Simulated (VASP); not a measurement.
All values below come from PBE GGA, VASP's PBE PAW potentials (set 64) (plane waves; VASP).

VASP ran on this input.

### INCAR
```
! general
SYSTEM=Cl
PREC  =Accurate
ENCUT =300
LREAL =.FALSE.
LASPH =.TRUE.

! electronic loop
EDIFF =1E-6
NELM  =100
ALGO  =Normal

! smearing
ISMEAR=0
SIGMA =0.05

! functional
GGA   =PE

! ions
ISIF  =2

! output
LWAVE =.FALSE.
LCHARG=.FALSE.
```

File POSCAR:
```
Cl
1
    2.2400000000    -3.1200000000     0.0000000000
    2.2400000000     3.1200000000     0.0000000000
    0.0000000000     0.0000000000     8.2600000000
Cl
4
Direct
  0.8885860000   0.8661970000   0.8915310000
  0.6156650000   0.6219550000   0.4021350000
  0.3850110000   0.3693160000   0.5998330000
  0.1107380000   0.1425320000   0.1065000000
```

KPOINTS:
```
Automatic mesh
0
Gamma
5 5 2
0 0 0
```

POTCAR, in this order: Cl (PBE.64 set). Program: vasp_std.

Predict the energy per atom (σ→0), largest force.

```json
{
  "energy per atom (σ→0)": "-1803 meV/atom",
  "largest_force": "1.225 eV/Å"
}
```

### OSZICAR
```
...
DAV:   7    -0.722319864149E+01    0.11366E+00   -0.56760E-01  1040   0.488E+00    0.852E-01
DAV:   8    -0.721074075469E+01    0.12458E-01   -0.69266E-02   994   0.184E+00    0.409E-01
DAV:   9    -0.721088884838E+01   -0.14809E-03   -0.16923E-03  1170   0.291E-01    0.122E-01
DAV:  10    -0.721100245194E+01   -0.11360E-03   -0.33337E-04  1190   0.128E-01    0.440E-02
DAV:  11    -0.721099011003E+01    0.12342E-04   -0.65422E-05  1038   0.557E-02    0.131E-02
DAV:  12    -0.721099236211E+01   -0.22521E-05   -0.17738E-05  1236   0.280E-02    0.532E-03
DAV:  13    -0.721099266074E+01   -0.29863E-06   -0.19108E-06   610   0.107E-02
   1 F= -.72109927E+01 E0= -.72109927E+01  d E =-.609544E-15
```

The structure is a typed Cl crystal. The cell was not relaxed at this level, atoms are displaced from their ideal sites.
